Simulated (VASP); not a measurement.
```
Rb
1.0
   -2.82500     2.82500     2.82500
    2.82500    -2.82500     2.82500
    2.82500     2.82500    -2.82500
Rb
1
Direct
  0.00000   0.00000   0.00000
```

The base run (VASP): PBE GGA, plane waves, VASP's PBE PAW potentials (set 64). Run with 400 eV cut-off, 8×8×8 Γ-centred mesh, first-order Methfessel-Paxton smearing of 0.10 eV, potentials Rb_sv.

One setting, the k-mesh, is varied; ΔE counts from the base run. The base mesh is not converged itself: the Γ-centred and the shifted 8×8×8 meshes differ by 12.6 meV/atom, so a small ΔE doesn't show that a mesh is converged. The base run took about 6 core-seconds. Times come from single runs on busy shared machines, so they are rough: good to a factor of about 2.

Pressures at a finite cut-off, here 400 eV, hold a Pulay part, which wasn't tested here.

```
setting                            cost over the base run  electronic steps  ΔE (meV/atom)  pressure (GPa)
---------------------------------  ----------------------  ----------------  -------------  --------------
KPOINTS 2×2×2 Monkhorst-Pack mesh               about 1/3                10          103.1            0.23
KPOINTS 4×4×4 Monkhorst-Pack mesh               about 1/2                10            4.7            0.04
KPOINTS 7×7×7 Monkhorst-Pack mesh    within a factor of 2                10           -8.9            0.02
KPOINTS 8×8×8 Monkhorst-Pack mesh    within a factor of 2                10          -12.6            0.01
base run                                        reference                10            0.0            0.04
```

Left out are runs that failed, have no time on record or changed the cell.

The compound is Rb in the bcc structure. The cell was not relaxed at this level.
